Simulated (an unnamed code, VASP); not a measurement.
# C: VASP beside the unnamed code

Aim: how closely do two programs agree when they are given the same cell, functional and k mesh? The cell is taken from a series of runs on this material, whose earlier steps may have relaxed, scaled, displaced or heated it; both programs get it as it stands.

Calculated with the unnamed code; plane waves, with VASP 6.6.1 beside it; revPBE with D3(BJ).

### Step 1. The structure

The cell holds 134 atoms: 134 C. Cell: a = 20.136 Å, b = 20.136 Å, c = 20.690 Å, α = 90.0°, β = 90.0°, γ = 120.0°. It derives from C (graphene). Vacuum lies along c.

### Step 2. VASP: single point, revPBE with D3(BJ)

With cell and atoms fixed, the geometry can't cause a difference; cores, projectors, grids and the points listed under the comparison can.

Lines of VASP's logs that name or quote its potential files are left out.

File INCAR:

```
SYSTEM = C
PREC = Accurate
ENCUT = 520
EDIFF = 1E-06
NELM = 120
ISMEAR = -1
SIGMA = 0.05
LREAL = Auto
ALGO = Normal
GGA = RE
IVDW = 12
NBANDS = 361
LORBIT = 11
LWAVE = .FALSE.
LCHARG = .FALSE.
ISIF = 2
LASPH = .TRUE.
GGA_COMPAT = .FALSE.
```

File POSCAR:

```
C
1.0
   20.1360000000      0.0000000000      0.0000000000
  -10.0680000000     17.4382900000      0.0000000000
    0.0000000000      0.0000000000     20.6900000000
C
134
Direct
    0.1094500000      0.9502500000      0.6629700000
    0.0845800000      0.8706500000      0.6629500000
    0.1393000000      0.8457700000      0.6629600000
    0.1144300000      0.7661700000      0.6629400000
    0.2437800000      0.9801000000      0.6629500000
    0.2189100000      0.9005000000      0.6629400000
    0.1691600000      0.7412900000      0.6629400000
    0.1442800000      0.6616900000      0.6629600000
    0.2736300000      0.8756200000      0.6629600000
    0.2487600000      0.7960200000      0.6629600000
    0.3781100000      0.0099500000      0.6629300000
    0.3532300000      0.9303500000      0.6629600000
    0.0945300000      0.5024900000      0.6629700000
    0.0696500000      0.4228800000      0.6629600000
    0.1990000000      0.6368100000      0.6629300000
    0.1741300000      0.5572100000      0.6629700000
    0.3034800000      0.7711400000      0.6629700000
    0.2786100000      0.6915400000      0.6629400000
    0.4079600000      0.9054700000      0.6629700000
    0.3830900000      0.8258700000      0.6629700000
    0.5124400000      0.0398000000      0.6629600000
    0.4875600000      0.9602000000      0.6629300000
    0.1243800000      0.3980100000      0.6629600000
    0.0995000000      0.3184100000      0.6629400000
    0.2288600000      0.5323400000      0.6629700000
    0.2039800000      0.4527400000      0.6629600000
    0.3333300000      0.6666700000      0.6629600000
    0.3084600000      0.5870600000      0.6629400000
    0.4378100000      0.8010000000      0.6629300000
    0.4129400000      0.7213900000      0.6629400000
[... 98 atom lines left out ...]
    0.9154200000      0.1293500000      0.6629600000
    0.8905500000      0.0497500000      0.6629600000
    0.0199000000      0.2636800000      0.6629500000
    0.9950200000      0.1840800000      0.6629800000
    0.0497500000      0.1592100000      0.6629700000
    0.0248800000      0.0796000000      0.6629400000
```

File KPOINTS:

```
Automatic mesh
0
Gamma
3 3 1
0 0 0
```

Potentials, in the order of the species: C (PBE family, release 64).

Started as:

```bash
export OMP_NUM_THREADS=3
mpirun -np 1 vasp_std
```

The log of the run:

```text
[banner, memory and clock lines left out]
running    1 mpi-ranks, on    1 nodes
[...]
Offloading initialized ...    1 GPUs detected
[...]
|                                                                             |
|               ----> ADVICE to this user running VASP <----                  |
|                                                                             |
|     You enforced a specific xc type in the INCAR file but a different       |
|     [... a line on the potential file left out ...]
|     I HOPE YOU KNOW WHAT YOU ARE DOING!                                     |
|                                                                             |

 LDA part: xc-table for (Slater+PW92), standard interpolation
 POSCAR, INCAR and KPOINTS ok, starting setup
[...]
entering main loop
       N       E                     dE             d eps       ncg     rms          rms(c)
DAV:   1     0.508990987119E+04    0.50899E+04   -0.19123E+05  4154   0.108E+03
DAV:   2    -0.168287168929E+03   -0.52582E+04   -0.49020E+04  5460   0.258E+02
DAV:   3    -0.123021260124E+04   -0.10619E+04   -0.10579E+04  4588   0.122E+02
DAV:   4    -0.127103224827E+04   -0.40820E+02   -0.40608E+02  4492   0.305E+01
[...]
DAV:  23    -0.118953661370E+04   -0.70184E-05   -0.38000E-08  2172   0.249E-04    0.107E-04
DAV:  24    -0.118953661657E+04   -0.28702E-05   -0.12341E-08  2158   0.146E-04    0.105E-04
DAV:  25    -0.118953661715E+04   -0.57759E-06   -0.27476E-09  2311   0.712E-05
   1 F= -.12165926E+04 E0= -.12165772E+04  d E =-.308152E-01
```

OUTCAR, selected parts (step 2):

```text
  FREE ENERGIE OF THE ION-ELECTRON SYSTEM (eV)
  ---------------------------------------------------
  free  energy   TOTEN  =     -1216.5925577542 eV

  energy  without entropy=    -1216.5617425071  energy(sigma->0) =    -1216.57715013
```

### Step 3. The unnamed code: single point, revPBE with D3(BJ)

The unnamed code runs on its default PAW (the set named soft_2) files.

The same cell, functional, mesh and smearing now go to the unnamed code, which takes its cutoff from its data sets.

File input.yaml:

```yaml
crystal:
  lattice:
    - [20.136, 0.0, 0.0]
    - [-10.068, 17.43829, 0.0]
    - [0.0, 0.0, 20.69]
  atoms:
    - { symbol: C, position: [0.10945, 0.95025, 0.66297] }
    - { symbol: C, position: [0.08458, 0.87065, 0.66295] }
    - { symbol: C, position: [0.1393, 0.84577, 0.66296] }
    - { symbol: C, position: [0.11443, 0.76617, 0.66294] }
    - { symbol: C, position: [0.24378, 0.9801, 0.66295] }
    - { symbol: C, position: [0.21891, 0.9005, 0.66294] }
    - { symbol: C, position: [0.16916, 0.74129, 0.66294] }
    - { symbol: C, position: [0.14428, 0.66169, 0.66296] }
    - { symbol: C, position: [0.27363, 0.87562, 0.66296] }
    - { symbol: C, position: [0.24876, 0.79602, 0.66296] }
    - { symbol: C, position: [0.37811, 0.00995, 0.66293] }
    - { symbol: C, position: [0.35323, 0.93035, 0.66296] }
    - { symbol: C, position: [0.09453, 0.50249, 0.66297] }
    - { symbol: C, position: [0.06965, 0.42288, 0.66296] }
    - { symbol: C, position: [0.199, 0.63681, 0.66293] }
    - { symbol: C, position: [0.17413, 0.55721, 0.66297] }
    - { symbol: C, position: [0.30348, 0.77114, 0.66297] }
    - { symbol: C, position: [0.27861, 0.69154, 0.66294] }
    - { symbol: C, position: [0.40796, 0.90547, 0.66297] }
    - { symbol: C, position: [0.38309, 0.82587, 0.66297] }
    - { symbol: C, position: [0.51244, 0.0398, 0.66296] }
    - { symbol: C, position: [0.48756, 0.9602, 0.66293] }
    - { symbol: C, position: [0.12438, 0.39801, 0.66296] }
    - { symbol: C, position: [0.0995, 0.31841, 0.66294] }
    - { symbol: C, position: [0.22886, 0.53234, 0.66297] }
    - { symbol: C, position: [0.20398, 0.45274, 0.66296] }
    - { symbol: C, position: [0.33333, 0.66667, 0.66296] }
    - { symbol: C, position: [0.30846, 0.58706, 0.66294] }
    - { symbol: C, position: [0.43781, 0.801, 0.66293] }
    - { symbol: C, position: [0.41294, 0.72139, 0.66294] }
[... 98 atom lines left out ...]
    - { symbol: C, position: [0.91542, 0.12935, 0.66296] }
    - { symbol: C, position: [0.89055, 0.04975, 0.66296] }
    - { symbol: C, position: [0.0199, 0.26368, 0.66295] }
    - { symbol: C, position: [0.99502, 0.18408, 0.66298] }
    - { symbol: C, position: [0.04975, 0.15921, 0.66297] }
    - { symbol: C, position: [0.02488, 0.0796, 0.66294] }
kpoints:
  mp_grid: { grid: [3, 3, 1] }
hamiltonian:
  xc: revpbe
  dispersion: d3bj
scf:
  occupations: { method: fermi_dirac, width: 0.05 }
output:
  forces: true
  eigenvalues: true
  write_density: true
  write_potential: true
  volumetric_format: npy
```

Started as:

```bash
dft run input.yaml --threads 11 --pin off --max-ram 102400MiB --backend cuda --events-out ev --progress --plain --runs-dir out
```

The log of the run:

```text
Warning: the atoms were moved onto the symmetric positions of the space group found under crystal.symmetry.tolerance 1.0e-5 (fractional; no operation is sought that the atoms, as they stand in a round, miss by more than twice it, and no atom is moved by as much as it), and the run uses the moved positions. Before a round's move an operation carried an atom to 2.01e-4 Å from where it should land, the largest such dist [...]
[...]
k-point 1: bands = ["-21.8935", "-21.7754", "-21.6576", "-21.6574", "-21.4221", "-21.4220", "-21.3045", "-21.1873", "-21.1871", "-20.9530", "-20.8363", "-20.8361", "-20.7196", "-20.7194", "-20.4869", "-20.4867", "-20.2548", "-20.2545", "-20.0238", "-20.0234", "-20.0233", "-19.9086", "-19.9079", "-19.5641", "-19.5637", "-19.4492", "-19.3359", "-19.3346", "-19.1082", "-19.1072", "-18.9954", "-18.9943", "-18.8827", "- [...]
  k-point 2: bands = ["-21.8148", "-21.8148", "-21.8148", "-21.4613", "-21.4612", "-21.4612", "-21.1091", "-21.1091", "-21.1091", "-21.1091", "-21.1090", "-21.1089", "-20.4095", "-20.4095", "-20.4094", "-20.4092", "-20.4091", "-20.4091", "-20.0621", "-20.0621", "-20.0620", "-19.7168", "-19.7168", "-19.7168", "-19.7162", "-19.7162", "-19.7161", "-19.0327", "-19.0327", "-19.0325", "-18.6951", "-18.6950", "-18.6948", "- [...]
```

It took 8 s on 1 × NVIDIA H100 80GB HBM3 with 11 threads of AMD EPYC 7R13 (Zen 3), shared host; peak memory 2.3 GiB.

### Step 4. Comparison

Known differences besides the potentials themselves: the unnamed code makes its cores anew for this functional, VASP keeps those of its PBE data sets; the unnamed code takes its cutoff from its data sets, VASP runs at 520 eV. Total energies have different zeros and are not compared.

The largest component of a force difference here is 18 meV/Å. Where the cell holds vacuum, a pressure given here is an average over it and none of the material.

### Step 5. What came out

```
r.m.s. force difference (single point, revPBE with D3(BJ)) : 4.7 meV/Å
```

In words: The r.m.s. force difference is 4.7 meV/Å (single point, revPBE with D3(BJ)), within the 12 meV/Å picked in this series as the mark of a large difference. Such differences can come from data sets, numerical settings and the points named under the comparisons, not from the functional's error against experiment.

[Lines on the potential files, build, host, timing and source positions are cut from VASP's logs without a mark.]

[Logs are printed without paths, hosts, clocks, repeated set-up lines and the standing remarks that a program may print on its own settings, such as how far it seeks lower states.]

[Hosts, paths, dates, database ids (printed as entryN), source tags and the programs' standing remarks are cut or masked in the printed files.]

[VASP runs that did not converge can be left out without a line of their own.]
